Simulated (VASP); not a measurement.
VASP runs on AlN (wurtzite) share one base input (LDA (Ceperley-Alder, Perdew-Zunger), plane waves, VASP's LDA PAW potentials (set 64)) and change the settings named in each case.

File KPOINTS:
```
Automatic mesh
0
Gamma
7 7 4
0 0 0
```

### INCAR
```
# general
SYSTEM = AlN
PREC   = Accurate
ENCUT  = 700
LREAL  = .FALSE.
LASPH  = .TRUE.

# electronic loop
EDIFF  = 1E-7
NELM   = 100
ALGO   = Normal

# smearing
ISMEAR = 0
SIGMA  = 0.05

# ions
ISIF   = 2

# output
LWAVE  = .FALSE.
LCHARG = .FALSE.
```

### POSCAR
```
AlN
1.0
  1.5550000000  -2.6933390000   0.0000000000
  1.5550000000   2.6933390000   0.0000000000
  0.0000000000   0.0000000000   4.9800000000
Al N
2 2
Cart
  1.5550000000  -0.8977814622   2.4900000000
  1.5550000000   0.8977814622   0.0000000000
  1.5550000000  -0.8977814622   4.3923600000
  1.5550000000   0.8977814622   1.9023600000
```

POTCAR, in this order: Al N (LDA.64 set). Program: vasp_std.

| change | electronic steps |
|---|---|
| base run | 14 |
| LOPTICS = .TRUE., NBANDS = 9, NEDOS = 601 | 12 |
| LOPTICS = .TRUE., NBANDS = 10, NEDOS = 601 | 14 |
| LOPTICS = .TRUE., NBANDS = 12, NEDOS = 601 | 14 |
| LOPTICS = .TRUE., NBANDS = 16, NEDOS = 601 | 14 |
| LOPTICS = .TRUE., NBANDS = 24, NEDOS = 601 | 14 |
| LOPTICS = .TRUE., NBANDS = 40, NEDOS = 601 | 13 |
| LOPTICS = .TRUE., NBANDS = 72, NEDOS = 601 | 12 |
| LOPTICS = .TRUE., NBANDS = 136, NEDOS = 601 | 11 |

The compound is AlN in the wurtzite structure. The cell was not relaxed at this level.
